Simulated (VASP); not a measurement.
```
WSi2
1.0
   -1.60500     1.60500     3.91500
    1.60500    -1.60500     3.91500
    1.60500     1.60500    -3.91500
Si W
2 1
Direct
  0.66697   0.68321   0.02534
  0.36399   0.30300   0.97961
  0.96903   0.01378   0.99505
```

Method: PBE GGA, VASP's PBE PAW potentials (set 64) (plane waves; VASP 6.6.1). Run with 300 eV cut-off, 7×7×9 Γ-centred mesh, Gaussian smearing of 0.14 eV, potentials Si W_sv.

At this cut-off the stress carries a Pulay error, which pulls relaxed volumes low.

### Question
Give the force on each atom (eV/Å).

### Answer

| atom | Fx | Fy | Fz |
|---|---|---|---|
| Si1 | -0.523 | -0.311 | 0.410 |
| Si2 | 2.099 | -1.418 | -1.956 |
| W3 | -1.576 | 1.729 | 1.545 |

### Question
Give the stress tensor in GPa (positive for a compressed cell).

### Answer

```
 8.54  -4.27  -4.03
-4.27   9.67   2.60
-4.03   2.60   8.91
```
The pressure is its mean diagonal, 9.04 GPa.

The structure is a typed WSi2 crystal. The cell was not relaxed at this level, atoms are displaced from their ideal sites. The k-mesh is coarse (spacing up to 0.31 per Å, 2π included), so the numbers may not be converged in it.
